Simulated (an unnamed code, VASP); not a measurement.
This is a calculation of AlCl for VASP 6.6.1.

The input INCAR:

```
PREC = Accurate ; ENCUT = 520
EDIFF = 1E-7 ; ISMEAR = -1
SIGMA = 0.05 ; LREAL = False
LASPH = True ; NELM = 60
ALGO = Normal ; ISIF = 2
LWAVE = False ; LCHARG = False
GGA = PE ; NBANDS = 12
```

KPOINTS

```
Automatic mesh
0
Gamma
  8 8 8
```

The input POSCAR:

```
AlCl
1.0
    0.0000000000      2.8486347600      2.8486347600
    2.8486347600      0.0000000000      2.8486347600
    2.8486347600      2.8486347600      0.0000000000
Al Cl
1 1
Direct
    0.5000000000      0.5000000000      0.5000000000
    0.0000000000      0.0000000000      0.0000000000
```

Potentials or basis: VASP PAW PBE potentials, release 64 (Al, Cl).

Launch:

```bash
$ cat potpaw_PBE.64/Al/POTCAR potpaw_PBE.64/Cl/POTCAR > POTCAR
$ mpirun -np 1 vasp_std > vasp.out
```

Q: Set up the same calculation for the unnamed code. Potentials there: all-electron LAPW, scalar-relativistic.

A: As run (the cutoff follows the program's own potentials):

Contents of input.yaml:

```yaml
crystal:
  lattice:
    - [0.0, 2.84863476, 2.84863476]
    - [2.84863476, 0.0, 2.84863476]
    - [2.84863476, 2.84863476, 0.0]
  atoms:
    - { symbol: Al, position: [0.5, 0.5, 0.5] }
    - { symbol: Cl, position: [0.0, 0.0, 0.0] }
kpoints:
  mp_grid: { grid: [8, 8, 8] }
scf:
  occupations: { method: fermi_dirac, width: 0.05 }
hamiltonian:
  xc: pbe
  pseudopotentials: { kind: all_electron, lapw: { basis_error: 0.0005 } }
output:
  forces: true
  stress: true
  eigenvalues: true
```

Potentials or basis: all-electron LAPW, scalar-relativistic.

The run is started by

```bash
$ dft run input.yaml --threads 1 --pin off --max-ram 3072MiB --backend cpu --events-out ev --progress --plain --runs-dir out
```

Both were run:

|  | VASP | unnamed code | unnamed code less VASP |
| --- | --- | --- | --- |
| gap on the k mesh at the Fermi level (eV) | 0.53 | 0.53 | +0.005 |
| least direct gap on the mesh (eV) | 0.53 | 0.53 | +0.005 |
| pressure (GPa) | 5.7 | 5.7 | 0.00 |

The unnamed code ran all-electron here, so the differences hold the error of VASP's frozen core and of both bases.

A k mesh can miss the band edges. As with any semilocal functional, this PBE gap is likely too small.

How long it took:

- unnamed code: 2.6 s of wall time on 1 thread of an Arm Neoverse V2, started by `dft run input.yaml --threads 1 --pin off --max-ram 3072MiB --backend cpu --events-out ev --progress --plain --runs-dir out`.

Each time is that of a single run on a shared host, so it is rough. A run may also have computed things that aren't shown. The unnamed code was a development build.
